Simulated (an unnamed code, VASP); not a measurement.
# Cross-check of Al20Si (S5(210) boundary in fcc Al with Si (substitutional)) between VASP and the unnamed code

Aim: how closely do two programs agree when they are given the same cell, functional and k mesh? Of the first pair: The structure shown is the start of the unnamed-code relaxation below; VASP solves that cell, so the two are compared at the walk's first step.

Method: plane waves, with VASP 6.6.1 beside it; PBE, in the unnamed code.

### Step 1. The starting structure

The cell holds 21 atoms: 20 Al and 1 Si. Its edges and angles: a = 4.958 Å, b = 4.048 Å, c = 30.008 Å, α = 90.0°, β = 90.0°, γ = 65.9°. It derives from Al. As first built, before any earlier steps moved the atoms or strained the cell (in the runner's words): plane [2, 1, 0]; removed 2; opened 0. Vacuum lies along c.

### Step 2. The unnamed code: relaxation, PBE

The unnamed code runs on its PAW soft_1 files.

The two programs are compared at the cell with which this relaxation starts, whose forces are those of its first step.

input.yaml reads:

```yaml
crystal:
  lattice:
    - [4.957730497, 0.0, 0.0]
    - [1.6525768323, 3.6952741352, 0.0]
    - [0.0, 0.0, 30.0082257911]
  atoms:
    - { symbol: Al, position: [0.6, 0.7000000001, 0.1666209804] }
    - { symbol: Al, position: [0.2, 0.4000000001, 0.1967844967] }
    - { symbol: Al, position: [0.8, 0.1000000001, 0.226948013] }
    - { symbol: Al, position: [0.4, 0.8000000001, 0.2571115294] }
    - { symbol: Al, position: [1.0, 0.5000000001, 0.2872750457] }
    - { symbol: Al, position: [0.6, 0.2, 0.3174385621] }
    - { symbol: Al, position: [0.2, 0.9, 0.3476020784] }
    - { symbol: Al, position: [0.8, 0.6, 0.3777655948] }
    - { symbol: Al, position: [0.4, 0.3, 0.4079291111] }
    - { symbol: Si, position: [0.0, 0.0, 0.4380926274] }
    - { symbol: Al, position: [0.8, 0.6, 0.4984196601] }
    - { symbol: Al, position: [0.2, 0.9, 0.5285831765] }
    - { symbol: Al, position: [0.6, 0.2, 0.5587466928] }
    - { symbol: Al, position: [1.0, 0.5000000001, 0.5889102092] }
    - { symbol: Al, position: [0.4, 0.8000000001, 0.6190737255] }
    - { symbol: Al, position: [0.8, 0.1000000001, 0.6492372419] }
    - { symbol: Al, position: [0.2, 0.4000000001, 0.6794007582] }
    - { symbol: Al, position: [0.6, 0.7000000001, 0.7095642745] }
    - { symbol: Al, position: [1.0, 1.0e-10, 0.7397277909] }
    - { symbol: Al, position: [0.4, 0.3000000001, 0.7698913072] }
    - { symbol: Al, position: [0.8, 0.6000000001, 0.8000548236] }
kpoints:
  mp_grid: { grid: [6, 6, 1] }
hamiltonian:
  xc: pbe
  pseudopotentials: { kind: paw, paw: { folder: soft_1 } }
scf:
  occupations: { method: fermi_dirac, width: 0.1 }
relax:
  f_tol: 0.03
  max_steps: 80
  constraints: [{ sites: [0, 1, 2, 3] }]
```

Command:

```
> dft run input.yaml --threads 4 --pin off --max-ram 15360MiB --backend cpu --events-out ev --progress --plain --runs-dir out
```

Numbers of over 12 decimals in the logs are rounded to 6 here.

What it wrote:

```text
Engine: dft, aarch64-unknown-linux-gnu
Pseudopotentials: kind: paw
Pseudopotential: Al, paw, valence charge 3, recommended cutoff 420 eV (normal), soft_1/Al.paw
Pseudopotential: Si, paw, valence charge 4, recommended cutoff 420 eV (normal), soft_1/Si.paw
Functional definition: PBE
  parameter kappa = 0.804
  parameter beta = 0.066725
  exchange = pbe_x(kappa = kappa, mu = beta*pi^2/3)
  correlation = pbe_c(beta = beta)
Crystal: 21 atoms, lattice volume = 549.756 Å³
Basis set: ecut = 420 eV, 10749 PW (Γ), exchange–correlation on 72×60×432 points (8 copies of the dense FFT grid, shifted against one another)
Bands: 53, of which v1, the nominal top of the filled ones, is band 32 counted from 1 (31 counted from 0)
Symmetry: 2 space group operations
Space group: Cm (ITA 8), of the structure as read, at distance tolerance 8.2e-5 Å
k-points: 13 of 36 (time reversal used)
Non-local potential: Al, projectors of the file, l = 0: 2, l = 1: 2, l = 2: 1
Non-local potential: Si, projectors of the file, l = 0: 2, l = 1: 2, l = 2: 1
PAW form: soft (Blöchl's): semilocal exchange-correlation on the pseudo side does not see the compensation charge
PAW one-centre angular grid: Al, 110 points (default); XC on 64 Gauss nodes
PAW one-centre angular grid: Si, 110 points (default); XC on 64 Gauss nodes
Initial density: superposition of atomic densities (neutral atoms: chi_scale 0, normalization atom)
Initial wavefunctions: pseudopotential atomic-orbital guess
Functional: x = pbe(κ = 0.804, μ = 0.219515), c = pbe(β = 0.066725)
SCF iter   1: F=—  HF=-11384.797864 eV  |F-HF|=—  |Δ(HF+E_count)|=         —  Δρ=2.15e-2  dr2=2.56e1  ethr=3.10e-3  ⟨swp⟩=9.6  Hψ=4148  notcnv=0  defer=10
preconditioner: auto → LDOS  [metal: Δε(μ)=0.018 eV  Ē_g=6.452 eV  σ=0.100 eV  W_gap=0.04  n_scr=80 (ndim 8)  ℏωp=12.7 eV  f_vac=0.231  D(μ)=9.54/eV (n_scr^D=58)  β→1.0]
SCF iter   2: F=—  HF=-11382.552288 eV  |F-HF|=—  |Δ(HF+E_count)|=    2.25e0  Δρ=9.47e-3  dr2=4.12e0  ethr=3.10e-3  ⟨swp⟩=6.2  Hψ=1900  notcnv=0  defer=26
SCF iter   3: F=—  HF=-11382.337809 eV  |F-HF|=—  |Δ(HF+E_count)|=   2.14e-1  Δρ=1.86e-3  dr2=8.35e-2  ethr=3.10e-3  ⟨swp⟩=4.8  Hψ=1251  notcnv=0  defer=21
SCF iter   4: F=—  HF=-11382.329018 eV  |F-HF|=—  |Δ(HF+E_count)|=   8.79e-3  Δρ=4.64e-4  dr2=7.86e-3  ethr=1.30e-4  ⟨swp⟩=2.4  Hψ=1259  notcnv=0  defer=21
SCF iter   5: F=—  HF=-11382.329172 eV  |F-HF|=—  |Δ(HF+E_count)|=   1.54e-4  Δρ=1.28e-4  dr2=6.46e-4  ethr=1.23e-5  ⟨swp⟩=1.1  Hψ=679  notcnv=0  defer=21
SCF iter   6: F=-11382.329209 eV  HF=-11382.329211 eV  |F-HF|=2.68e-6  |Δ(HF+E_count)|=   3.96e-5  Δρ=2.41e-5  dr2=8.53e-6  ethr=3.52e-8  ⟨swp⟩=4.4  Hψ=3035  notcnv=0
SCF 1 converged in 6 iterations: F = -11382.329209 eV  dr2 = 8.53e-6
  greatest PAW one-centre occupation: 0.664 electrons in one spin orbital (limit 2), on the Si atom at site 9 (counted from 0), in its partial waves of l = 0
relax step   1: F+E_penalty+E_count = -11382.32920852 eV  Δ(F+E_penalty+E_count) = +0.000e0 eV  max|allowed force component| = 5.634e-1 eV/Å  Δτ_max = 0.0000 Å  (6 SCF iters, dr2 threshold 2.25e-5 eV, accepted)
[...]
relax step   2: F+E_penalty+E_count = -11382.62336652 eV  Δ(F+E_penalty+E_count) = -2.942e-1 eV  max|allowed force component| = 1.996e-1 eV/Å  Δτ_max = 0.1974 Å  (5 SCF iters, dr2 threshold 1.98e-5 eV, accepted)
[...]
relax step   5: F+E_penalty+E_count = -11382.93066591 eV  Δ(F+E_penalty+E_count) = -7.397e-2 eV  max|allowed force component| = 1.338e-1 eV/Å  Δτ_max = 0.1931 Å  (5 SCF iters, dr2 threshold 2.04e-6 eV, accepted)
[...]
relax step   6: F+E_penalty+E_count = -11382.97824222 eV  Δ(F+E_penalty+E_count) = -4.758e-2 eV  max|allowed force component| = 1.237e-1 eV/Å  Δτ_max = 0.1955 Å  (5 SCF iters, dr2 threshold 4.13e-6 eV, accepted)
[...]
relax step   7: F+E_penalty+E_count = -11382.97777794 eV  Δ(F+E_penalty+E_count) = +4.643e-4 eV  max|allowed force component| = 1.018e-1 eV/Å  Δτ_max = 0.1490 Å  (5 SCF iters, dr2 threshold 1.31e-5 eV, rejected (line search))
[...]
relax step   8: F+E_penalty+E_count = -11382.98492590 eV  Δ(F+E_penalty+E_count) = -6.684e-3 eV  max|allowed force component| = 2.218e-2 eV/Å  Δτ_max = 0.0745 Å  (7 SCF iters, accepted)
SCF converged after 7 iterations
Free energy (F): -11382.984926 eV
Harris-Foulkes:  -11382.984926 eV  (|F-HF|=6.29e-9)
Internal energy: -11382.701927 eV  (E = F + TS)
E sigma→0 (E₀):  -11382.843426 eV
Entropy (-TS):   -0.282999 eV (-13.476 meV/atom)
Fermi energy:    3.518547 eV
--- Per-component energies (eV) ---
  E_band       = -49.998625
  E_kinetic    = 476.687667
  E_local      = -13150.423483  (includes V_loc(G=0)·N_el)
  E_nonlocal   = 223.543393
  E_hartree    = 6545.640170
  E_xc         = -802.130035
  E_vxc        = -620.260291  (∫ρ·V_xc dr)
  E_paw        = -9898.791152  (= ΣΔE_a)
  E_vpaw       = -70.823628  (= ΣTr[D̂ρ^β])
  E_aug_tail   = -0.000002  (compensation charges beyond the density's cutoff)
  E_ewald      = 5222.771515
  E_smearing   = -0.282999  (= −TS)
  E_closure    = -0.000000  (closes the sum)
  Σ components = -11382.984926   (vs F -11382.984926, Δ=0.00e0)
--- Forces (eV/Å), atoms counted from 1 ---
  atom   1  Al    -0.03994327     0.01786317     0.39481381
  atom   2  Al    -0.04885973     0.02185074    -0.22774811
  atom   3  Al     0.02564610    -0.01146928    -0.04591874
  atom   4  Al     0.04921593    -0.02201003    -0.08340979
  atom   5  Al    -0.00060643     0.00027120    -0.00308887
  atom   6  Al     0.00111116    -0.00049693    -0.01140948
  atom   7  Al     0.00574350    -0.00256857    -0.00833951
  atom   8  Al    -0.01963942     0.00878301    -0.01139317
  atom   9  Al     0.01769006    -0.00791124     0.00468615
  atom  10  Si    -0.01280812     0.00572797     0.02217877
  atom  11  Al     0.00247085    -0.00110500     0.00493742
  atom  12  Al     0.00743135    -0.00332340    -0.00200438
  atom  13  Al     0.00180775    -0.00080845    -0.00765031
  atom  14  Al     0.00055662    -0.00024893    -0.00255328
  atom  15  Al     0.00338950    -0.00151583     0.00125999
  atom  16  Al     0.00077984    -0.00034876    -0.00588143
  atom  17  Al    -0.00114152     0.00051050    -0.00262176
  atom  18  Al     0.00309635    -0.00138473    -0.00197761
  atom  19  Al     0.00193751    -0.00086648    -0.00549263
  atom  20  Al     0.00128953    -0.00057670    -0.00423308
  atom  21  Al     0.00083558    -0.00037368    -0.00415467
  max |Σ_I F_I| component: 3.16e-6 eV/Å
--- Relaxed structure (8 steps of the walk, 7 accepted, 0 SCFs on fresh bases) ---
  F+E_penalty+E_count = -11382.98492590 eV   max|allowed force component| = 2.218e-2 eV/Å
  atoms:
    - { symbol: Al, position: [0.600000, 0.700000, 0.166621] }
    - { symbol: Al, position: [0.200000, 0.4, 0.1967844967] }
    - { symbol: Al, position: [0.800000, 0.100000, 0.226948] }
    - { symbol: Al, position: [0.400000, 0.800000, 0.2571115294] }
    - { symbol: Al, position: [1.004688, 0.497656, 0.288809] }
    - { symbol: Al, position: [0.602134, 0.198933, 0.318723] }
    - { symbol: Al, position: [0.212172, 0.893914, 0.347720] }
    - { symbol: Al, position: [0.785217, 0.607392, 0.377484] }
    - { symbol: Al, position: [0.398807, 0.300596, 0.433033] }
    - { symbol: Si, position: [-0.010769, 0.00538445, 0.425636] }
    - { symbol: Al, position: [0.783825, 0.608088, 0.475005] }
    - { symbol: Al, position: [0.204314, 0.897843, 0.504012] }
    - { symbol: Al, position: [0.595858, 0.202071, 0.533357] }
    - { symbol: Al, position: [1.003337, 0.498331, 0.563582] }
    - { symbol: Al, position: [0.407383, 0.796308, 0.593931] }
    - { symbol: Al, position: [0.807331, 0.096334, 0.623737] }
    - { symbol: Al, position: [0.205317, 0.397342, 0.654432] }
    - { symbol: Al, position: [0.595581, 0.702210, 0.683565] }
    - { symbol: Al, position: [0.998005, 0.000997457, 0.713814] }
    - { symbol: Al, position: [0.390209, 0.304895, 0.747818] }
    - { symbol: Al, position: [0.792643, 0.603679, 0.770499] }
```

Wall time 70 s (4 threads of Arm Neoverse V1, shared host); peak memory 1 GiB.

(Part 1 of 2 ends here.)

[Lines on the potential files, build, host, timing and source positions are cut from VASP's logs without a mark.]

[Logs are printed without paths, hosts, clocks, repeated set-up lines and the standing remarks that a program may print on its own settings, such as how far it seeks lower states.]

[Hosts, paths, dates, database ids (printed as entryN), source tags and the programs' standing remarks are cut or masked in the printed files.]

[VASP runs that did not converge can be left out without a line of their own.]
